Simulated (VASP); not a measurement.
Level of theory: PBEsol GGA, VASP's PBE PAW potentials (set 64) (plane waves; VASP).

Input for VASP

INCAR:
```
! general
SYSTEM =HfN
PREC   =Accurate
ENCUT  =520
LREAL  =.FALSE.
LASPH  =.TRUE.
ICHARG =11

! electronic loop
EDIFF  =1E-7
NELM   =100
ALGO   =Normal
LMAXMIX=6

! smearing
ISMEAR =0
SIGMA  =0.05

! functional
GGA    =PS

! output
LWAVE  =.FALSE.
LCHARG =.FALSE.
LORBIT =11
```

POSCAR:
```
HfN
1
    3.1132633830     0.0000000000    -0.0000000000
   -1.5566316914     2.6961652672    -0.0000000000
    0.0000000000    -0.0000000000     5.6110065371
Hf N
2 2
Direct
  0.0000000000   0.0000000000   0.0000000000
  0.0000000000   0.0000000000   0.5000000000
  0.3333330000   0.6666670000   0.2500000000
  0.6666670000   0.3333330000   0.7500000000
```

KPOINTS:
```
k-points along high-symmetry lines
10
Line-mode
Reciprocal
  0.000000   0.000000   0.000000 ! GAMMA
  0.500000   0.000000   0.000000 ! M

  0.500000   0.000000   0.000000 ! M
  0.333333   0.333333   0.000000 ! K

  0.333333   0.333333   0.000000 ! K
  0.000000   0.000000   0.000000 ! GAMMA

  0.000000   0.000000   0.000000 ! GAMMA
  0.000000   0.000000   0.500000 ! A

  0.000000   0.000000   0.500000 ! A
  0.500000   0.000000   0.500000 ! L

  0.500000   0.000000   0.500000 ! L
  0.333333   0.333333   0.500000 ! H

  0.333333   0.333333   0.500000 ! H
  0.000000   0.000000   0.500000 ! A

  0.500000   0.000000   0.500000 ! L
  0.500000   0.000000   0.000000 ! M

  0.333333   0.333333   0.500000 ! H
  0.333333   0.333333   0.000000 ! K
```

POTCAR, in this order: Hf_pv N (PBE.64 set). Program: vasp_std. Read from the step before: CHGCAR.

Output

**OSZICAR**
```
       N       E                     dE             d eps       ncg     rms          rms(c)
DAV:   1     0.122090382275E+03    0.12209E+03   -0.16972E+04  3420   0.156E+03
DAV:   2    -0.360814773132E+02   -0.15817E+03   -0.15241E+03  4370   0.353E+02
DAV:   3    -0.436580450362E+02   -0.75766E+01   -0.73637E+01  4417   0.582E+01
DAV:   4    -0.437969129180E+02   -0.13887E+00   -0.13690E+00  4487   0.725E+00
DAV:   5    -0.437990261891E+02   -0.21133E-02   -0.21027E-02  4366   0.681E-01
DAV:   6    -0.437990767979E+02   -0.50609E-04   -0.50585E-04  4507   0.795E-02
DAV:   7    -0.437990784360E+02   -0.16381E-05   -0.16369E-05  4382   0.888E-03
DAV:   8    -0.437990784802E+02   -0.44223E-07   -0.45382E-07  3648   0.120E-03
   1 F= -.43799078E+02 E0= -.43798350E+02  d E =-.145724E-02
```

OUTCAR:
```
 val. band max:        7.8852185882   @ k =   0.0000   0.0000   0.4444

 cond. band min:       7.9691550757   @ k =   0.4444   0.1111   0.0000



 k-point     1 :       0.0000    0.0000    0.0000
  band No.  band energies     occupation
      1     -24.2620      2.00000
      2     -23.2074      2.00000
      3     -23.2074      2.00000
      4     -23.0584      2.00000
      5     -23.0584      2.00000
      6     -22.7866      2.00000
      7      -9.2542      2.00000
      8      -6.7749      2.00000
      9      -0.7698      2.00000
     10       2.5234      2.00000
     11       2.5234      2.00000
     12       4.6930      2.00000
     13       4.7254      2.00000
     14       5.3377      2.00000
     15       5.3377      2.00000
     16       8.5002      0.00000
     17       8.5002      0.00000
     18       8.5077      0.00000
     19       8.5077      0.00000

 k-point     2 :       0.0556    0.0000    0.0000
  band No.  band energies     occupation
      1     -24.2543      2.00000
      2     -23.2380      2.00000
      3     -23.2137      2.00000
      4     -23.0837      2.00000
      5     -23.0638      2.00000
      6     -22.7832      2.00000
      7      -9.1909      2.00000
      8      -6.8121      2.00000
      9      -0.6751      2.00000
     10       2.5241      2.00000
     11       2.5446      2.00000
     12       4.5541      2.00000
     13       4.6720      2.00000
     14       5.1104      2.00000
     15       5.2307      2.00000
     16       8.4663      0.00000
     17       8.5974      0.00000
     18       8.6172      0.00000
     19       8.6721      0.00000

 k-point     3 :       0.1111    0.0000    0.0000
  band No.  band energies     occupation
      1     -24.2321      2.00000
      2     -23.3248      2.00000
      3     -23.2316      2.00000
      4     -23.1559      2.00000
      5     -23.0794      2.00000
      6     -22.7735      2.00000
      7      -9.0085      2.00000
      8      -6.9162      2.00000
...
```

The density is held fixed in this step, so its total energy and stress have no physical meaning. The bands are those of a metal: band 16 is empty at Γ but filled at M. The printed band maximum and minimum are only the sampled levels next to the Fermi level, not the edges of a gap. Unless said otherwise, spin-orbit coupling is left out, though it shifts the bands of the heavy elements here.

The structure was generated: HfN was put into the NiAs type (P6_3/mmc), which need not be its known phase. It was relaxed first, which changed the volume by -53 %.
